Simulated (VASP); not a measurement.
## CuCl (space group F-43m): computed properties

Calculation: r2SCAN meta-GGA, VASP's PBE PAW potentials (set 64) (plane waves; VASP).

- space group: F-43m (216)
- cell: a = b = c = 5.3476 Å, α = β = γ = 90.00°
- volume per atom: 19.12 Å³/atom
- band gap (over mesh and band path): 0.96 eV
- smallest direct gap (over mesh and band path): 0.96 eV
- Hill bulk modulus: 59.5 GPa
- Hill shear modulus: 10.5 GPa
- Poisson's ratio: 0.417
- band-edge character: direct, Γ to Γ
- density: 4.30 g/cm³
- mean ε∞ (independent particles): 4.66
- optical Γ-point spectrum: 160 (×3) cm⁻¹
- C11: 67.0 GPa
- C12: 55.8 GPa
- C44: 15.9 GPa

```cif
data_ClCu
_chemical_formula_sum 'Cu1 Cl1'
_space_group_name_H-M_alt 'P 1'
_space_group_IT_number 1
_cell_length_a 3.78135
_cell_length_b 3.78135
_cell_length_c 3.78135
_cell_angle_alpha 60.000
_cell_angle_beta 60.000
_cell_angle_gamma 60.000
loop_
_space_group_symop_operation_xyz
  'x, y, z'
loop_
_atom_site_label
_atom_site_type_symbol
_atom_site_fract_x
_atom_site_fract_y
_atom_site_fract_z
_atom_site_occupancy
Cu1 Cu 0.00000 0.00000 0.00000 1
Cl1 Cl 0.25000 0.25000 0.25000 1
```

The structure comes from a measured CuCl entry (F-43m) of the Crystallography Open Database, whose conditions weren't checked. It was relaxed first. Symmetry was kept, so distortions that lower it aren't found.
